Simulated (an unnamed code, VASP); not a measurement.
# SiTe2 in two plane-wave programs, part 2 of 2

Aim: how closely do two programs agree when they are given the same cell, functional and k mesh? The cell is taken from a series of runs on this material, whose earlier steps may have relaxed, scaled, displaced or heated it; both programs get it as it stands.

VASP 6.6.1 and the unnamed code.

So far: Set-up; VASP: zone-centre phonons, PBE.

### Step 3. The unnamed code: zone-centre phonons, PBE

Level of this step: the unnamed code beside VASP: Kohn-Sham DFT, plane waves, PBE (unnamed code).

The unnamed code runs on its PAW soft_1 files.

The same cell, functional, mesh and smearing now go to the unnamed code, which takes its cutoff from its data sets.

Contents of input.yaml:

```yaml
crystal:
  lattice:
    - [3.6138216524, 0.0, 0.0]
    - [-1.8069108262, 3.1296613557, 0.0]
    - [0.0, 0.0, 31.0]
  atoms:
    - { symbol: Si, position: [0.3333333333, 0.6666666667, 0.3225806452] }
    - { symbol: Te, position: [0.6666666667, 0.3333333333, 0.3836030279] }
    - { symbol: Te, position: [0.6666666667, 0.3333333333, 0.2615582625] }
  periodic: [true, true, false]
kpoints:
  mp_grid: { grid: [15, 15, 1] }
hamiltonian:
  xc: pbe
  pseudopotentials: { kind: paw, paw: { folder: soft_1 } }
scf:
  occupations: { method: methfessel_paxton, width: 0.2 }
output:
  eigenvalues: true
phonons:
  method: dfpt
```

On the command line:

```bash
dft run input.yaml --threads 4 --pin off --max-ram 16384MiB --backend cpu --events-out ev --progress --plain --runs-dir out
```

Numbers of over 12 decimals in the logs are rounded to 6 here.

The program printed:

```text
Warning: crystal.symmetry: narrowed to the stabiliser of the run's FFT grids — unitary ops 12 → 6. A phonons.method: dfpt run fills in the rows of the dynamical matrix that it does not solve by its symmetry operations, which is exact only for operations that map its FFT grids onto themselves: filled in by any other, the frequencies could depend on the order in which like atoms are typed, or, by more than the grids' own error, on where the crystal sits among the grids' points. Excluded: 6 operations. The run can therefore solve more perturbations, solve them on more k-points, or both, and cost more. [rest of the remark cut]
Engine: dft, aarch64-unknown-linux-gnu
Pseudopotentials: kind: paw
Pseudopotential: Si, paw, valence charge 4, recommended cutoff 420 eV (normal), soft_1/Si.paw
Pseudopotential: Te, paw, valence charge 16, recommended cutoff 420 eV (normal), soft_1/Te.paw
Functional definition: PBE
  parameter kappa = 0.804
  parameter beta = 0.066725
  exchange = pbe_x(kappa = kappa, mu = beta*pi^2/3)
  correlation = pbe_c(beta = beta)
Crystal: 3 atoms, lattice volume = 350.611 Å³
Basis set: ecut = 420 eV, 6727 PW (Γ), exchange–correlation on 50×50×432 points (8 copies of the dense FFT grid, shifted against one another)
Bands: 22, of which v1, the nominal top of the filled ones, is band 18 counted from 1 (17 counted from 0)
Symmetry: 12 space group operations
k-points: 64 of 225 (irreducible under 2 space group operations, time reversal used)
Non-local potential: Si, projectors of the file, l = 0: 2, l = 1: 2, l = 2: 1
Non-local potential: Te, projectors of the file, l = 0: 2, l = 1: 2, l = 2: 2, l = 3: 1
PAW form: soft (Blöchl's): semilocal exchange-correlation on the pseudo side does not see the compensation charge
PAW one-centre angular grid: Si, 110 points (default); XC on 64 Gauss nodes
PAW one-centre angular grid: Te, 590 points (default); XC on 64 Gauss nodes
Initial density: superposition of atomic densities (neutral atoms: chi_scale 0, normalization atom)
Initial wavefunctions: pseudopotential atomic-orbital guess
Functional: x = pbe(κ = 0.804, μ = 0.219515), c = pbe(β = 0.066725)
iter 1 solved again at ethr=1.47e-3 eV; its pass at ethr=3.10e-3 eV (dr2=5.29e-1 eV) is discarded
SCF iter   1: F=—  HF=-14595.116481 eV  |F-HF|=—  |Δ(HF+E_count)|=         —  Δρ=8.36e-3  dr2=5.49e-1  ethr=1.47e-3  ⟨swp⟩=1.4  Hψ=13030  notcnv=0
preconditioner: auto → LDOS  [metal: Δε(μ)=0.081 eV  Ē_g=7.901 eV  σ=0.200 eV  W_gap=0.33  n_scr=18 (ndim 8)  ℏωp=7.9 eV  f_vac=0.732  D(μ)=1.57/eV (n_scr^D=8)  β→1.0]
SCF iter   2: F=—  HF=-14595.058521 eV  |F-HF|=—  |Δ(HF+E_count)|=   5.80e-2  S|Δr|=    0.00e0  Δρ=3.24e-3  dr2=1.92e-1  ethr=1.47e-3  ⟨swp⟩=4.1  Hψ=3287  notcnv=0  defer=2
SCF iter   3: F=—  HF=-14595.031483 eV  |F-HF|=—  |Δ(HF+E_count)|=   2.70e-2  S|Δr|=    0.00e0  Δρ=1.26e-3  dr2=1.48e-2  ethr=5.35e-4  ⟨swp⟩=3.5  Hψ=3437  notcnv=0  defer=7
SCF iter   4: F=—  HF=-14595.028793 eV  |F-HF|=—  |Δ(HF+E_count)|=   2.69e-3  S|Δr|=    0.00e0  Δρ=1.82e-4  dr2=2.19e-4  ethr=4.12e-5  ⟨swp⟩=3.9  Hψ=3041  notcnv=0  defer=7
SCF iter   5: F=—  HF=-14595.028851 eV  |F-HF|=—  |Δ(HF+E_count)|=   5.80e-5  S|Δr|=    0.00e0  Δρ=3.92e-5  dr2=4.85e-6  ethr=6.09e-7  ⟨swp⟩=3.5  Hψ=2961  notcnv=0  defer=7
SCF iter   6: F=—  HF=-14595.028858 eV  |F-HF|=—  |Δ(HF+E_count)|=   7.44e-6  S|Δr|=    0.00e0  Δρ=6.29e-6  dr2=1.70e-7  ethr=1.35e-8  ⟨swp⟩=3.7  Hψ=3405  notcnv=0  defer=7
SCF iter   7: F=—  HF=-14595.028904 eV  |F-HF|=—  |Δ(HF+E_count)|=   4.55e-5  S|Δr|=    0.00e0  Δρ=1.42e-6  dr2=8.36e-9  ethr=4.72e-10  ⟨swp⟩=3.1  Hψ=3012  notcnv=0  defer=7
SCF iter   8: F=—  HF=-14595.028904 eV  |F-HF|=—  |Δ(HF+E_count)|=   1.99e-8  S|Δr|=    0.00e0  Δρ=2.91e-7  dr2=2.30e-10  ethr=2.32e-11  ⟨swp⟩=3.1  Hψ=3149  notcnv=0  defer=7
SCF iter   9: F=—  HF=-14595.028904 eV  |F-HF|=—  |Δ(HF+E_count)|=   1.94e-9  S|Δr|=    0.00e0  Δρ=7.54e-8  dr2=2.11e-11  ethr=1.00e-12  ⟨swp⟩=3.3  Hψ=3061  notcnv=0  defer=7
SCF iter  10: F=-14595.028904 eV  HF=-14595.028904 eV  |F-HF|=3.27e-11  |Δ(HF+E_count)|=  6.49e-10  S|Δr|=    0.00e0  Δρ=1.18e-8  dr2=6.35e-13  ethr=1.00e-12  ⟨swp⟩=15.4  Hψ=11466  notcnv=0
SCF 1 converged in 10 iterations: F = -14595.028904 eV  dr2 = 6.35e-13
  greatest PAW one-centre occupation: 0.998 electrons in one spin orbital (limit 2), on the Te atom at site 2 (counted from 0), in its partial waves of l = 2
DFPT response loops at Γ: preconditioner auto → none (partly filled bands, converged f_vac=0.736); β = 0.50; Broyden in place of MSR1
SCF converged after 10 iterations
Stability not checked: this state was not tested for a lower state beside it, because cold or Methfessel-Paxton smearing, or corrected tetrahedra, fill the levels in a way that the test cannot read (fill_not_monotonic; see scf.lower_state_search)
Free energy (F): -14595.028904 eV
Harris-Foulkes:  -14595.028904 eV  (|F-HF|=3.27e-11)
Internal energy: -14595.030423 eV  (E = F + TS)
E sigma→0 (E₀):  -14595.029284 eV
Entropy (-TS):   0.001520 eV (0.507 meV/atom)
Fermi energy:    -4.948175 eV
Step filling:    the computed levels leave a gap of 0.0000 eV = 0.0 smearing widths at the electron count; against every level under it full and every level over it empty, smearing changes F+E_penalty+E_count by +0.228 meV and its σ→0 estimate by -0.151 meV
--- Per-component energies (eV) ---
  E_band       = -992.505908
  E_kinetic    = 382.256715
  E_local      = -61523.274674  (includes V_loc(G=0)·N_el)
  E_nonlocal   = 152.319726
  E_hartree    = 30517.731159
  E_xc         = -300.603091
  E_vxc        = -250.394023  (∫ρ·V_xc dr)
  E_paw        = -9850.982991  (= ΣΔE_a)
  E_vpaw       = -788.876225  (= ΣTr[D̂ρ^β])
  E_aug_tail   = 0.000217  (compensation charges beyond the density's cutoff)
  E_ewald      = 26027.522515
  E_smearing   = 0.001520  (= −TS)
  E_closure    = 0.000000  (closes the sum)
  Σ components = -14595.028904   (vs F -14595.028904, Δ=0.00e0)
--- Band table (eV; the first three rows and the last of 64) ---
  k-point 0: bands = [... 14 lower, -4.5125, -4.5125, -3.7151, -3.3362, -3.3362, -1.4753, -1.4753, -0.8885]
  k-point 1: bands = [... 14 lower, -5.2443, -4.6713, -3.8420, -3.4416, -3.3744, -1.6535 (-1.6535°), -1.3273, -0.7368]
  k-point 2: bands = [... 14 lower, -6.4181, -5.0444, -4.9023, -3.7145, -3.2379, -2.0014, -1.0231, -0.4979]
  k-point 63: bands = [... 14 lower, -8.8059, -8.3302, -6.6866, -5.7931, -4.7768, -2.6744, -0.8360, -0.6807]
  ° read free of the cell's end (the report's vacuum.weakly_bound_levels)
--- Phonons (Γ-DFPT): 6 representative perturbations + reference, on 64 of 225 k-points (Σ response iterations 23) ---
  ASR residual: 3.808e-5 → 0.000e0 eV/Å²; symmetrization residual: 1.179e-5 eV/Å²
  The last average, over the group as it would stand without the narrowing to the FFT grids, took up to 2.176e-6 eV/Å² of the zone centre's force constants
  ASR residual per site (eV/Å²): 2.95e-5 3.80e-5 3.81e-5
  Γ frequencies (cm⁻¹): 0.00 0.00 0.00 47.67 47.67 117.61 138.77 152.58 152.58
  non-analytic LO–TO correction: not included (Born effective charges unavailable; polar crystals: no LO–TO splitting at Γ)
```

Wall time 83 s (4 threads of Arm Neoverse V2, shared host); peak memory 1.8 GiB.

Reading the cycles: dr2 is the Hartree energy of the density residual (eV), the measure of convergence; HF is the Harris–Foulkes estimate of the energy, which meets the free energy F at convergence.

### Step 4. Differences

Known differences besides the potentials themselves: the unnamed code cuts the interaction across the vacuum, VASP repeats the sheet without a dipole correction; the data sets hold 36 valence electrons in the unnamed code (on its PAW soft_1 files) and 16 in VASP; the cutoff is 420 eV in the unnamed code and 500 eV in VASP. Total energies have different zeros and are not compared.

The two programs side by side:

```csv
quantity,unnamed code,VASP,difference
optical mode 1 to 2 (cm⁻¹),47.7,47.9,-0.3
optical mode 3 (cm⁻¹),117.6,118.2,-0.51 %
optical mode 4 (cm⁻¹),138.8,141.1,-1.68 %
optical mode 5 to 6 (cm⁻¹),152.6,154.0,-0.94 %
```

Modes are paired by rising frequency, not by their patterns, so a pair may set unlike modes beside each other; they are those without the splitting of longitudinal modes. Where the cell holds vacuum, a pressure given here is an average over it and none of the material.

### Step 5. Outcome

* r.m.s. difference of the optical zone-centre modes, each program's sorted by frequency (zone-centre phonons, PBE): 1.3 cm⁻¹
* difference in optical mode 4 (zone-centre phonons, PBE): -1.7 %

The r.m.s. difference of the optical zone-centre modes, each program's sorted by frequency is 1.3 cm⁻¹ (zone-centre phonons, PBE). The data sets hold unlike numbers of valence electrons (36 in the unnamed code and 16 in VASP), so part of the differences may come from the potentials. Among the rows given in per cent, the largest difference of the zone-centre phonons, PBE pair is in optical mode 4, -1.7 %. How closely two codes agree says nothing of how well the functional describes the real material.

[Lines on the potential files, build, host, timing and source positions are cut from VASP's logs without a mark.]

[Logs are printed without paths, hosts, clocks, repeated set-up lines and the standing remarks that a program may print on its own settings, such as how far it seeks lower states.]

[Hosts, paths, dates, database ids (printed as entryN), source tags and the programs' standing remarks are cut or masked in the printed files.]

[VASP runs that did not converge can be left out without a line of their own.]
